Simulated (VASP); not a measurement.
Calculation: LDA (Ceperley-Alder, Perdew-Zunger), VASP's LDA PAW potentials (set 64) (plane waves; VASP 6.6.1).

The input files of a VASP run:

File POSCAR:
```
K2S
1
    0.0000000000     3.6022813587     3.6022813587
    3.6022813587     0.0000000000     3.6022813587
    3.6022813587     3.6022813587     0.0000000000
K S
2 1
Direct
  0.2500000000   0.2500000000   0.2500000000
  0.7500000000   0.7500000000   0.7500000000
  0.0000000000   0.0000000000   0.0000000000
```

**INCAR**
```
ALGO  =  Normal
EDIFF  =  1E-7
ENCUT  =  400
ICHARG  =  11
ISMEAR  =  0
LASPH  =  .True.
LCHARG  =  .False.
LORBIT  =  11
LREAL  =  .False.
LWAVE  =  .False.
NELM  =  100
PREC  =  Accurate
SIGMA  =  0.05
SYSTEM  =  K2S
```

### KPOINTS
```
k-points along high-symmetry lines
15
Line-mode
Reciprocal
  0.000000   0.000000   0.000000 ! GAMMA
  0.500000   0.000000   0.500000 ! X

  0.500000   0.000000   0.500000 ! X
  0.625000   0.250000   0.625000 ! U

  0.375000   0.375000   0.750000 ! K
  0.000000   0.000000   0.000000 ! GAMMA

  0.000000   0.000000   0.000000 ! GAMMA
  0.500000   0.500000   0.500000 ! L

  0.500000   0.500000   0.500000 ! L
  0.500000   0.250000   0.750000 ! W

  0.500000   0.250000   0.750000 ! W
  0.500000   0.000000   0.500000 ! X
```

POTCAR, in this order: K_sv S (LDA.64 set). Program: vasp_std. Read from the step before: CHGCAR.

What VASP printed:

### OSZICAR
```
       N       E                     dE             d eps       ncg     rms          rms(c)
DAV:   1     0.135304227665E+03    0.13530E+03   -0.99877E+03  2880   0.108E+03
DAV:   2     0.302587193527E+01   -0.13228E+03   -0.13069E+03  2968   0.337E+02
DAV:   3    -0.999153163605E+01   -0.13017E+02   -0.12927E+02  5488   0.756E+01
DAV:   4    -0.103415502521E+02   -0.35002E+00   -0.34996E+00  4016   0.113E+01
DAV:   5    -0.103533303858E+02   -0.11780E-01   -0.11780E-01  4888   0.149E+00
DAV:   6    -0.103534351573E+02   -0.10477E-03   -0.10477E-03  4072   0.178E-01
DAV:   7    -0.103534384407E+02   -0.32834E-05   -0.32834E-05  5064   0.227E-02
DAV:   8    -0.103534384940E+02   -0.53320E-07   -0.53356E-07  4248   0.352E-03
   1 F= -.10353438E+02 E0= -.10353438E+02  d E =-.119470E-11
```

### OUTCAR
```
 val. band max:       -0.3231095221   @ k =   0.5000   0.0000   0.5000

 cond. band min:       1.9795272808   @ k =   0.0000   0.0000   0.0000



 k-point     1 :       0.0000    0.0000    0.0000
  band No.  band energies     occupation
      1     -29.0060      2.00000
      2     -28.8833      2.00000
      3     -12.8727      2.00000
      4     -12.8727      2.00000
      5     -12.8727      2.00000
      6     -12.5568      2.00000
      7     -12.5568      2.00000
      8     -12.5568      2.00000
      9      -9.9592      2.00000
     10      -0.6203      2.00000
     11      -0.6203      2.00000
     12      -0.6203      2.00000
     13       1.9795      0.00000
     14       4.9336      0.00000
     15       4.9336      0.00000
     16       7.2372      0.00000

 k-point     2 :       0.0357    0.0000    0.0357
  band No.  band energies     occupation
      1     -29.0055      2.00000
      2     -28.8838      2.00000
      3     -12.8738      2.00000
      4     -12.8738      2.00000
      5     -12.8678      2.00000
      6     -12.5659      2.00000
      7     -12.5562      2.00000
      8     -12.5562      2.00000
      9      -9.9535      2.00000
     10      -0.6382      2.00000
     11      -0.6164      2.00000
     12      -0.6164      2.00000
     13       2.0226      0.00000
     14       4.9296      0.00000
     15       4.9443      0.00000
     16       7.2250      0.00000

 k-point     3 :       0.0714    0.0000    0.0714
  band No.  band energies     occupation
      1     -29.0039      2.00000
      2     -28.8852      2.00000
      3     -12.8772      2.00000
      4     -12.8772      2.00000
      5     -12.8532      2.00000
      6     -12.5925      2.00000
      7     -12.5543      2.00000
      8     -12.5543      2.00000
      9      -9.9370      2.00000
     10      -0.6876      2.00000
     11      -0.6048      2.00000
     12      -0.6048      2.00000
     13       2.1469      0.00000
     14       4.9133      0.00000
...
```

The density is held fixed in this step, so its total energy and stress have no physical meaning.

The compound is K2S in the antifluorite structure. It was relaxed first, which changed the volume by -8 %.
